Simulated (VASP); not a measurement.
Method: PBE GGA, VASP's PBE PAW potentials (set 64) (plane waves; VASP 6.6.1).

The input files of a VASP run:

INCAR:
```
SYSTEM  =  Ga36MgN36
PREC  =  Normal; ENCUT  =  400; LREAL  =  Auto
LASPH  =  .True.; ISYM  =  0; NELECT  =  289.0
EDIFF  =  1E-5; NELM  =  100; NELMIN  =  4
ALGO  =  Fast; LMAXMIX  =  4
ISMEAR  =  0; SIGMA  =  0.05
GGA  =  PE
ISPIN  =  2; MAGMOM  =  73*0.0137; NUPDOWN  =  1
IBRION  =  2; NSW  =  60; ISIF  =  2
EDIFFG  =  -0.03
LWAVE  =  .True.; LCHARG  =  .False.; LORBIT  =  10
```

KPOINTS:
```
Automatic
0
gamma
  1 1 1
0 0 0
```

POSCAR:
```
Ga36MgN36
1.0
  4.8683178927  -8.4321738171   0.0000000000
  4.8683178927   8.4321738171   0.0000000000
  0.0000000000   0.0000000000  10.5562839806
Ga N Mg
36 36 1
Cart
  1.6227710081  -0.9369072650   2.6390709951
  1.6227710081   0.9369072650   0.0000000000
  1.6570293611  -0.9279101355   7.8964804437
  1.6004887171   0.9578274882   5.2702670025
  3.2455420163   1.8738145300   2.6390709951
  3.2455468846   3.7476374921   0.0000000000
  3.2602345997   1.8338797548   7.9022863999
  3.2455468846   3.7476374921   5.2781419903
  4.8683178927   4.6845447571   2.6390709951
  4.8683178927   6.5583592871   0.0000000000
  4.8683178927   4.6845447571   7.9172129854
  4.8683178927   6.5583592871   5.2781419903
  3.2455468846  -3.7476374921   2.6390709951
  3.2455420163  -1.8738145300   0.0000000000
  3.2455468846  -3.7476374921   7.9172129854
  3.2358443270  -1.9192808112   5.2536936366
  4.8683178927  -0.9369156972   2.6390709951
  4.8683178927   0.9369156972   0.0000000000
  4.8189190710  -0.9258105242   7.9540121914
  4.8438107804   0.9742364985   5.2706681412
  6.4910937691   1.8738145300   2.6390709951
  6.4910889008   3.7476374921   0.0000000000
  6.4910937691   1.8738145300   7.9172129854
  6.4910889008   3.7476374921   5.2781419903
  4.8683178927  -6.5583592871   2.6390709951
  4.8683178927  -4.6845447571   0.0000000000
  4.8683178927  -6.5583592871   7.9172129854
  4.8683178927  -4.6845447571   5.2781419903
  6.4910889008  -3.7476374921   2.6390709951
  6.4910937691  -1.8738145300   0.0000000000
  6.4910889008  -3.7476374921   7.9172129854
  6.4910937691  -1.8738145300   5.2781419903
  8.1138647773  -0.9369072650   2.6390709951
  8.1138647773   0.9369072650   0.0000000000
  8.1138647773  -0.9369072650   7.9172129854
  8.1138647773   0.9369072650   5.2781419903
  1.6050844092  -0.9327333390   4.6025081467
  1.6227710081   0.9369072650   1.9898595303
  1.6227710081  -0.9369072650   9.9070725158
  1.5897881544   0.8910615359   7.2468995090
  3.2502983628   1.8680384909   4.5817439361
  3.2455468846   3.7476374921   1.9898595303
  3.2455420163   1.8738145300   9.9070725158
  3.2455468846   3.7476374921   7.2680015206
  4.8683178927   4.6845447571   4.6289305255
  4.8683178927   6.5583592871   1.9898595303
  4.8683178927   4.6845447571   9.9070725158
  4.8683178927   6.5583592871   7.2680015206
  3.2455468846  -3.7476374921   4.6289305255
  3.2455420163  -1.8738145300   1.9898595303
  3.2455468846  -3.7476374921   9.9070725158
  3.2152513423  -1.9144744721   7.2754331446
  4.8492389549  -0.9093340566   4.5998057380
  4.8683178927   0.9369156972   1.9898595303
  4.8683178927  -0.9369156972   9.9070725158
  4.8923284365   0.9345715528   7.2884173739
  6.4910937691   1.8738145300   4.6289305255
  6.4910889008   3.7476374921   1.9898595303
  6.4910937691   1.8738145300   9.9070725158
  6.4910889008   3.7476374921   7.2680015206
  4.8683178927  -6.5583592871   4.6289305255
  4.8683178927  -4.6845447571   1.9898595303
  4.8683178927  -6.5583592871   9.9070725158
  4.8683178927  -4.6845447571   7.2680015206
  6.4910889008  -3.7476374921   4.6289305255
  6.4910937691  -1.8738145300   1.9898595303
  6.4910889008  -3.7476374921   9.9070725158
  6.4910937691  -1.8738145300   7.2680015206
  8.1138647773  -0.9369072650   4.6289305255
  8.1138647773   0.9369072650   1.9898595303
  8.1138647773  -0.9369072650   9.9070725158
  8.1138647773   0.9369072650   7.2680015206
  3.2673569487   0.0080864547   6.3277321939
```

POTCAR, in this order: Ga N Mg (PBE.64 set). Program: vasp_gam.

The run wrote:

OSZICAR:
```
...
RMM:   5    -0.436079333268E+03   -0.11079E-04   -0.49926E-04   807   0.468E-02    0.309E-02
RMM:   6    -0.436079328181E+03    0.50870E-05   -0.36004E-04   740   0.321E-02    0.214E-02
RMM:   7    -0.436079319008E+03    0.91735E-05   -0.44027E-05   571   0.153E-02
   8 F= -.43607932E+03 E0= -.43607932E+03  d E =-.356555E-01  mag=     1.0000
       N       E                     dE             d eps       ncg     rms          rms(c)
DAV:   1    -0.436082348768E+03   -0.30206E-02   -0.10913E+00   800   0.265E+00    0.213E-01
RMM:   2    -0.436083958502E+03   -0.16097E-02   -0.21721E-02   730   0.324E-01    0.973E-02
RMM:   3    -0.436084141114E+03   -0.18261E-03   -0.37378E-03   808   0.120E-01    0.718E-02
RMM:   4    -0.436084042839E+03    0.98275E-04   -0.64739E-04   731   0.552E-02    0.240E-02
RMM:   5    -0.436084045637E+03   -0.27976E-05   -0.14324E-04   780   0.252E-02    0.171E-02
RMM:   6    -0.436084043068E+03    0.25690E-05   -0.10832E-04   694   0.177E-02    0.112E-02
RMM:   7    -0.436084040359E+03    0.27086E-05   -0.14198E-05   441   0.858E-03
   9 F= -.43608404E+03 E0= -.43608404E+03  d E =-.403768E-01  mag=     1.0000
       N       E                     dE             d eps       ncg     rms          rms(c)
DAV:   1    -0.436096201407E+03   -0.12158E-01   -0.44730E+00   740   0.537E+00    0.357E-01
RMM:   2    -0.436101778044E+03   -0.55766E-02   -0.72935E-02   728   0.586E-01    0.155E-01
RMM:   3    -0.436102451251E+03   -0.67321E-03   -0.12494E-02   798   0.225E-01    0.119E-01
RMM:   4    -0.436102137836E+03    0.31342E-03   -0.19761E-03   732   0.973E-02    0.398E-02
RMM:   5    -0.436102156895E+03   -0.19059E-04   -0.50445E-04   800   0.459E-02    0.216E-02
RMM:   6    -0.436102159074E+03   -0.21797E-05   -0.16259E-04   764   0.241E-02    0.143E-02
RMM:   7    -0.436102156737E+03    0.23373E-05   -0.22527E-05   458   0.110E-02
  10 F= -.43610216E+03 E0= -.43610216E+03  d E =-.181164E-01  mag=     1.0000
       N       E                     dE             d eps       ncg     rms          rms(c)
DAV:   1    -0.436102525691E+03   -0.36662E-03   -0.58773E-01   816   0.195E+00    0.130E-01
RMM:   2    -0.436103267615E+03   -0.74192E-03   -0.96139E-03   730   0.212E-01    0.562E-02
RMM:   3    -0.436103360153E+03   -0.92538E-04   -0.16448E-03   800   0.816E-02    0.431E-02
RMM:   4    -0.436103320108E+03    0.40045E-04   -0.25913E-04   733   0.353E-02    0.145E-02
RMM:   5    -0.436103322490E+03   -0.23826E-05   -0.64146E-05   658   0.167E-02
  11 F= -.43610332E+03 E0= -.43610332E+03  d E =-.192821E-01  mag=     1.0000
       N       E                     dE             d eps       ncg     rms          rms(c)
DAV:   1    -0.436107856803E+03   -0.45367E-02   -0.32967E+00   740   0.463E+00    0.319E-01
RMM:   2    -0.436112444010E+03   -0.45872E-02   -0.57137E-02   728   0.521E-01    0.143E-01
RMM:   3    -0.436113044685E+03   -0.60067E-03   -0.99848E-03   808   0.198E-01    0.104E-01
RMM:   4    -0.436112814803E+03    0.22988E-03   -0.13043E-03   735   0.823E-02    0.322E-02
RMM:   5    -0.436112824833E+03   -0.10029E-04   -0.33521E-04   785   0.388E-02    0.161E-02
RMM:   6    -0.436112827659E+03   -0.28260E-05   -0.86660E-05   680   0.177E-02
  12 F= -.43611283E+03 E0= -.43611283E+03  d E =-.950517E-02  mag=     1.0000
       N       E                     dE             d eps       ncg     rms          rms(c)
DAV:   1    -0.436112828318E+03   -0.34846E-05   -0.17155E-04   760   0.339E-02    0.641E-03
RMM:   2    -0.436112828594E+03   -0.27678E-06   -0.72625E-06   438   0.615E-03    0.338E-03
RMM:   3    -0.436112828765E+03   -0.17026E-06   -0.14279E-06   363   0.276E-03    0.219E-03
RMM:   4    -0.436112828781E+03   -0.16465E-07   -0.19372E-07   208   0.160E-03
  13 F= -.43611283E+03 E0= -.43611283E+03  d E =-.950629E-02  mag=     1.0000
       N       E                     dE             d eps       ncg     rms          rms(c)
DAV:   1    -0.436114753733E+03   -0.19250E-02   -0.13618E+00   752   0.298E+00    0.216E-01
RMM:   2    -0.436116725935E+03   -0.19722E-02   -0.24305E-02   728   0.336E-01    0.936E-02
RMM:   3    -0.436116929187E+03   -0.20325E-03   -0.38558E-03   791   0.126E-01    0.684E-02
RMM:   4    -0.436116829741E+03    0.99446E-04   -0.61999E-04   731   0.553E-02    0.214E-02
RMM:   5    -0.436116837132E+03   -0.73903E-05   -0.15112E-04   799   0.254E-02    0.118E-02
RMM:   6    -0.436116837888E+03   -0.75649E-06   -0.45429E-05   566   0.129E-02
  14 F= -.43611684E+03 E0= -.43611684E+03  d E =-.400911E-02  mag=     1.0000
       N       E                     dE             d eps       ncg     rms          rms(c)
DAV:   1    -0.436116839049E+03   -0.19179E-05   -0.25990E-03   816   0.130E-01    0.107E-02
RMM:   2    -0.436116842844E+03   -0.37950E-05   -0.47161E-05   557   0.149E-02    0.505E-03
RMM:   3    -0.436116843322E+03   -0.47772E-06   -0.75077E-06   438   0.612E-03    0.333E-03
RMM:   4    -0.436116843298E+03    0.24676E-07   -0.14460E-06   342   0.270E-03
  15 F= -.43611684E+03 E0= -.43611684E+03  d E =-.401452E-02  mag=     1.0000
       N       E                     dE             d eps       ncg     rms          rms(c)
DAV:   1    -0.436117563775E+03   -0.72045E-03   -0.29556E-01   752   0.139E+00    0.103E-01
RMM:   2    -0.436117936713E+03   -0.37294E-03   -0.52632E-03   728   0.160E-01    0.467E-02
RMM:   3    -0.436117973153E+03   -0.36441E-04   -0.88332E-04   795   0.604E-02    0.336E-02
RMM:   4    -0.436117951375E+03    0.21778E-04   -0.15020E-04   731   0.267E-02    0.109E-02
RMM:   5    -0.436117952456E+03   -0.10810E-05   -0.33424E-05   499   0.125E-02
  16 F= -.43611795E+03 E0= -.43611795E+03  d E =-.110916E-02  mag=     1.0000
       N       E                     dE             d eps       ncg     rms          rms(c)
DAV:   1    -0.436117952522E+03   -0.11469E-05   -0.74039E-05   752   0.229E-02    0.408E-03
RMM:   2    -0.436117953049E+03   -0.52711E-06   -0.60196E-06   436   0.623E-03    0.276E-03
RMM:   3    -0.436117953044E+03    0.49586E-08   -0.69905E-07   306   0.231E-03    0.179E-03
RMM:   4    -0.436117953029E+03    0.15876E-07   -0.47902E-07   253   0.183E-03
  17 F= -.43611795E+03 E0= -.43611795E+03  d E =-.110973E-02  mag=     1.0000
       N       E                     dE             d eps       ncg     rms          rms(c)
DAV:   1    -0.436118433045E+03   -0.48000E-03   -0.15815E-01   740   0.101E+00    0.709E-02
RMM:   2    -0.436118618943E+03   -0.18590E-03   -0.26797E-03   728   0.114E-01    0.325E-02
RMM:   3    -0.436118638155E+03   -0.19212E-04   -0.45652E-04   793   0.434E-02    0.237E-02
RMM:   4    -0.436118626054E+03    0.12102E-04   -0.75108E-05   706   0.190E-02    0.783E-03
RMM:   5    -0.436118626459E+03   -0.40500E-06   -0.18278E-05   453   0.915E-03
  18 F= -.43611863E+03 E0= -.43611863E+03  d E =-.673430E-03  mag=     1.0000
       N       E                     dE             d eps       ncg     rms          rms(c)
DAV:   1    -0.436118634998E+03   -0.89441E-05   -0.53321E-03   880   0.186E-01    0.138E-02
RMM:   2    -0.436118642771E+03   -0.77736E-05   -0.10257E-04   702   0.224E-02    0.673E-03
RMM:   3    -0.436118643458E+03   -0.68660E-06   -0.15697E-05   447   0.863E-03    0.487E-03
RMM:   4    -0.436118643138E+03    0.31987E-06   -0.36666E-06   408   0.395E-03
  19 F= -.43611864E+03 E0= -.43611864E+03  d E =-.690109E-03  mag=     1.0000
       N       E                     dE             d eps       ncg     rms          rms(c)
DAV:   1    -0.436118841213E+03   -0.19775E-03   -0.16028E-01   728   0.102E+00    0.717E-02
RMM:   2    -0.436119058891E+03   -0.21768E-03   -0.28360E-03   728   0.116E-01    0.315E-02
RMM:   3    -0.436119086247E+03   -0.27356E-04   -0.48495E-04   803   0.439E-02    0.236E-02
RMM:   4    -0.436119073987E+03    0.12260E-04   -0.70976E-05   702   0.187E-02    0.787E-03
RMM:   5    -0.436119074153E+03   -0.16663E-06   -0.16765E-05   446   0.899E-03
  20 F= -.43611907E+03 E0= -.43611907E+03  d E =-.431015E-03  mag=     1.0000
```

OUTCAR:
```
------------------------ aborting loop because EDIFF is reached ----------------------------------------
  FORCE on cell =-STRESS in cart. coord.  units (eV):
  Direction    XX          YY          ZZ          XY          YZ          ZX
  --------------------------------------------------------------------------------------
  Total        0.8097557      1.1981692    -10.5036523     -0.0183056      0.0149328      0.0228880
  in kB        1.4969422      2.2149769    -19.4174135     -0.0338404      0.0276053      0.0423115
  external PRESSURE =      -5.2351648 kB  Pullay stress =       0.0000000 kB
  volume of cell :      866.68
      direct lattice vectors                 reciprocal lattice vectors
     4.868317893 -8.432173817  0.000000000     0.102704879 -0.059296690  0.000000000
     4.868317893  8.432173817  0.000000000     0.102704879  0.059296690  0.000000000
     0.000000000  0.000000000 10.556283981     0.000000000  0.000000000  0.094730305
  FREE ENERGIE OF THE ION-ELECTRON SYSTEM (eV)
  ---------------------------------------------------
  free  energy   TOTEN  =      -436.1190741535 eV

  energy  without entropy=     -436.1190741535  energy(sigma->0) =     -436.11907415

 total charge

# of ion       s       p       d       tot
------------------------------------------
    1        0.989   1.329   0.352   2.670
    2        0.990   1.338   0.357   2.686
    3        1.010   1.332   0.344   2.686
    4        1.023   1.376   0.364   2.763
    5        0.989   1.329   0.352   2.670
    6        0.992   1.343   0.358   2.693
    7        1.010   1.333   0.345   2.687
    8        0.987   1.320   0.349   2.655
    9        0.990   1.344   0.359   2.693
   10        0.992   1.343   0.358   2.693
   11        0.993   1.352   0.362   2.707
   12        0.987   1.319   0.349   2.655
   13        0.993   1.365   0.370   2.729
   14        0.990   1.338   0.357   2.685
   15        0.985   1.310   0.348   2.643
   16        1.024   1.377   0.365   2.765
   17        0.989   1.329   0.352   2.670
   18        0.990   1.338   0.357   2.685
   19        1.010   1.332   0.344   2.686
   20        1.023   1.376   0.365   2.764
   21        0.993   1.365   0.370   2.728
   22        0.991   1.346   0.360   2.698
   23        0.985   1.310   0.347   2.642
   24        0.996   1.369   0.371   2.735
   25        0.993   1.365   0.370   2.729
   26        0.991   1.346   0.360   2.698
   27        0.985   1.310   0.348   2.643
   28        0.995   1.368   0.371   2.735
   29        0.990   1.344   0.359   2.693
   30        0.992   1.343   0.358   2.692
   31        0.993   1.352   0.363   2.708
   32        0.987   1.319   0.349   2.655
   33        0.990   1.344   0.359   2.693
   34        0.991   1.346   0.360   2.697
   35        0.993   1.353   0.363   2.708
   36        0.996   1.369   0.371   2.735
   37        1.242   2.423   0.000   3.665
   38        1.237   2.446   0.000   3.682
   39        1.238   2.450   0.000   3.687
   40        1.245   2.424   0.000   3.669
   41        1.242   2.423   0.000   3.665
   42        1.236   2.449   0.000   3.685
   43        1.238   2.449   0.000   3.687
   44        1.238   2.456   0.000   3.694
   45        1.238   2.444   0.000   3.681
   46        1.236   2.449   0.000   3.685
   47        1.236   2.448   0.000   3.684
   48        1.238   2.456   0.000   3.694
   49        1.242   2.471   0.000   3.712
   50        1.237   2.446   0.000   3.683
   51        1.237   2.444   0.000   3.680
   52        1.245   2.424   0.000   3.669
   53        1.242   2.423   0.000   3.665
   54        1.237   2.446   0.000   3.683
   55        1.238   2.450   0.000   3.687
   56        1.245   2.424   0.000   3.669
   57        1.242   2.471   0.000   3.712
   58        1.236   2.455   0.000   3.691
   59        1.237   2.443   0.000   3.680
   60        1.238   2.440   0.000   3.678
   61        1.242   2.470   0.000   3.712
   62        1.236   2.455   0.000   3.691
   63        1.237   2.444   0.000   3.680
   64        1.238   2.440   0.000   3.677
   65        1.238   2.443   0.000   3.681
   66        1.236   2.449   0.000   3.685
   67        1.236   2.448   0.000   3.684
   68        1.238   2.456   0.000   3.694
   69        1.238   2.444   0.000   3.681
   70        1.236   2.455   0.000   3.691
   71        1.236   2.448   0.000   3.684
   72        1.238   2.439   0.000   3.677
   73        0.183   0.226   0.103   0.512
--------------------------------------------------
tot         80.583 136.641  12.990 230.214

 magnetization (x)

# of ion       s       p       d       tot
------------------------------------------
    1        0.007   0.000  -0.000   0.007
    2        0.008   0.000  -0.000   0.007
    3        0.009   0.000  -0.000   0.009
    4        0.010   0.000   0.000   0.011
    5        0.007   0.000  -0.000   0.007
    6        0.008  -0.000  -0.000   0.007
    7        0.009   0.000  -0.000   0.009
    8        0.009  -0.000  -0.000   0.008
...
```
(Selected blocks of OUTCAR.)

CONTCAR:
```
Ga36MgN36
   1.00000000000000
     4.8683178927000004   -8.4321738171000007    0.0000000000000000
     4.8683178927000004    8.4321738171000007    0.0000000000000000
     0.0000000000000000    0.0000000000000000   10.5562839805999999
  Ga              N               Mg
    36    36     1
Direct
     0.2220585592967227    0.1107382980959600    0.2504963111387548
     0.1102335682757125    0.2216262066578394    0.0025868625842059
     0.2157055970757621    0.0979253417987035    0.7596011965756035
     0.0884517910347687    0.2108153002620164    0.4864206445335565
     0.2220029637101026    0.4444312724544242    0.2504188184344249
     0.1099007704051693    0.5564738491238961    0.0035149797285266
     0.2157039712483971    0.4505609394496633    0.7594743145333871
     0.1107803746397928    0.5555516268900892    0.5007347299555720
     0.2226273776631150    0.7779010304836349    0.2506058965422063
     0.1098808807327451    0.8864057498402111    0.0035781757118771
     0.2217356115728977    0.7772849552331526    0.7512731930101254
     0.1108846042075657    0.8885089317079339    0.5007495547310699
     0.5574696960570468    0.1090593741864796    0.2433019035333354
     0.4448122354181506    0.2215224713972582    0.0026437182255790
     0.5556847318785559    0.1107911367004996    0.7498990068810899
     0.4558598087793410    0.2106915732902415    0.4864834330796815
     0.5554315651246826    0.4442424178192399    0.2505423874474226
     0.4448325973415110    0.5564049242063321    0.0026116999987466
     0.5682794260862919    0.4505495949206973    0.7595776781959730
     0.4553960053429348    0.5778296237599282    0.4864145074927445
     0.5574040321112080    0.7814754181253213    0.2433618157715315
     0.4433542851247694    0.8882884070896474    0.9973729110283467
     0.5555507586805921    0.7777023401108277    0.7499101572421100
     0.4429645214605490    0.8879346096187065    0.5003954556381289
     0.8850283030299182    0.1091247082409726    0.2433192292404775
     0.7782202569428585    0.2230665077486570    0.9973297049029484
     0.8888169594938954    0.1108907653610826    0.7498723338624530
     0.7783657707450512    0.2233081825649036    0.5002972312050684
     0.8884369761489105    0.4438391858237336    0.2505767863896698
     0.7797190146986981    0.5563571436105822    0.0036643727909751
     0.8889744230895802    0.4445553285355014    0.7513187133878028
     0.7778108230909433    0.5555488142647901    0.5008082297198168
     0.8884465684341596    0.7778887756825636    0.2505667339878008
     0.7782646551376708    0.8883349106903480    0.9973709564010720
     0.8890127376780602    0.7772992545249512    0.7514543570169209
     0.7783125071183460    0.8879490503149612    0.5004429736579790
     0.2246981312798830    0.1159545100791260    0.4426874480295404
     0.1106916554026355    0.2218833983353182    0.1910311531597634
     0.2217223440385164    0.1100039062125979    0.9434378529594865
     0.1155954412954089    0.2242278953079558    0.6846076272044451
     0.2244584173902192    0.4418174986309713    0.4425515888327343
     0.1109601755910682    0.5553966499412422    0.1913037799003779
     0.2217113732802344    0.4446944278203854    0.9433983506448028
     0.1096222534135007    0.5566300331551866    0.6884963540546889
     0.2223463894092340    0.7777514704208350    0.4390440028739910
     0.1109705063437047    0.8887476555759538    0.1913671381197618
     0.2210776895731149    0.7770608058808762    0.9387242810480415
     0.1095904328155348    0.8858189520941269    0.6885273766886570
     0.5614328875761411    0.1048413992282824    0.4316881919337580
     0.4445629211668568    0.2217798579918959    0.1910651976519922
     0.5549244328570772    0.1115911414408813    0.9369257299256806
     0.4422011506537143    0.2240817381854255    0.6846621330286456
     0.5502671779960856    0.4416200186864823    0.4427776364885941
     0.4445449351674932    0.5558578063282278    0.1910855470687182
     0.5562485241775657    0.4446414836349502    0.9434804064863542
     0.4420844440034215    0.5508723691234885    0.6846380443286125
     0.5614587690678861    0.7894966029187567    0.4317879763634178
     0.4429200958762315    0.8880521485858189    0.1847629559745154
     0.5548429636913189    0.7764005900948843    0.9369210250554512
     0.4441872631370261    0.8885576812910817    0.6880877076366930
     0.8768212953283216    0.1048435626823224    0.4317291259738800
     0.7784505037389574    0.2235075697281875    0.1847254108375607
     0.8901974827457433    0.1116430197407511    0.9368842661845604
     0.7778880390415953    0.2222002273000583    0.6880325048974683
     0.8885011052988276    0.4440150945723796    0.4390542504158767
     0.7774374832534485    0.5553366705962537    0.1914481502072720
     0.8893177793899446    0.4453828084260735    0.9387398125185741
     0.7803740077557959    0.5566791039509511    0.6885939201074891
     0.8886203396506486    0.7776635670484521    0.4390223856166216
     0.7783798185532048    0.8881615633692657    0.1847732513238040
     0.8892948608183119    0.7770124022460454    0.9388601365782807
     0.7778644732768619    0.8885821899914439    0.6881389435011424
     0.3333907070679754    0.3330531587973083    0.6006203618016985
```

At this cut-off the stress carries a Pulay error, which pulls relaxed volumes low. The cell is charged, with a uniform compensating background. The supercell is sampled at Γ alone, which is coarse: total energies, pressure and levels can be off, energies of defects by several tenths of an eV.

The cell is a supercell with a defect, built from GaN (wurtzite): Mg_i, charge +1. The unpaired electron isn't bound at the Mg: its moment is spread over the whole cell, as for an electron in the conduction band. So this is in effect Mg_i in charge +2 plus a delocalised electron, not a localised +1 state.
